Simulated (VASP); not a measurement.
```
CsCl
1.0
    5.21296     0.00000     0.00000
   -2.60648     4.51455     0.00000
    0.00000     0.00000     6.24491
Cs Cl
2 2
Cartesian
  2.60648   1.50485   0.39011
  0.00000   3.00970   3.51257
  2.60648   1.50485   3.51421
  0.00000   3.00970   0.39175
```

Calculation: r2SCAN meta-GGA, VASP's PBE PAW potentials (set 64) (plane waves; VASP). Numerical set-up: 480 eV cut-off, 4×4×4 Γ-centred mesh, Gaussian smearing of 0.050 eV, potentials Cs_sv Cl.

The ions, cell shape and volume at an external pressure of 10.0 GPa are relaxed. What does this cell relax into?

```
CsCl
1.0
    5.21065     0.00000     0.00000
   -2.60532     4.51255     0.00000
    0.00000     0.00000     6.24196
Cs Cl
2 2
Cartesian
  2.60533   1.50418   0.39013
  0.00000   3.00837   3.51111
  2.60533   1.50418   3.51234
  0.00000   3.00837   0.39136
```
Space group P6_3/mmc (194), at a tolerance of 0.03 Å.

The structure was generated: CsCl was put into the wurtzite type (P6_3mc), which need not be its known phase. An earlier relaxation at 10 GPa had already flattened its layers and given the start cell shown here, so this run only finishes the relaxation and changes little. It ends in space group P6_3/mmc. Symmetry was kept, so distortions that lower it aren't found.
